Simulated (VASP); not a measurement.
Here is the system:

```yaml
crystal:
  lattice:
    - [4.01297, 0.00000, 0.00000]
    - [0.00000, 4.01297, 0.00000]
    - [0.00000, 0.00000, 4.11029]
  atoms:
    - { symbol: K, position: [0.50000, 0.50000, 0.49995] }
    - { symbol: Nb, position: [0.00000, 0.00000, 0.01492] }
    - { symbol: O, position: [0.50000, 0.00000, 0.97414] }
    - { symbol: O, position: [0.00000, 0.50000, 0.97414] }
    - { symbol: O, position: [0.00000, 0.00000, 0.47165] }
```

Method: PBE GGA, VASP's PBE PAW potentials (set 64) (plane waves; VASP 6.6.1). Settings: 400 eV cut-off, 8×8×8 Γ-centred mesh, Gaussian smearing of 0.010 eV, potentials K_sv Nb_sv O.

At this cut-off the stress carries a Pulay error, which pulls relaxed volumes low.

Problem. Which forces act on the atoms, in eV/Å?

Solution. 
```csv
atom,Fx,Fy,Fz
K1,0.000,0.000,-0.016
Nb2,0.000,0.000,0.225
O3,0.000,0.000,0.087
O4,0.000,0.000,0.087
O5,0.000,0.000,-0.383
```

Problem. Give the stress tensor in GPa (positive for a compressed cell).

Solution. 
```
-5.23   0.00   0.00
 0.00  -5.23   0.00
 0.00   0.00  -4.80
```
The pressure is its mean diagonal, -5.09 GPa.

The structure comes from a computed database's KNbO3 entry (P4mm); how it stands against other phases isn't given here. The cell was not relaxed at this level.
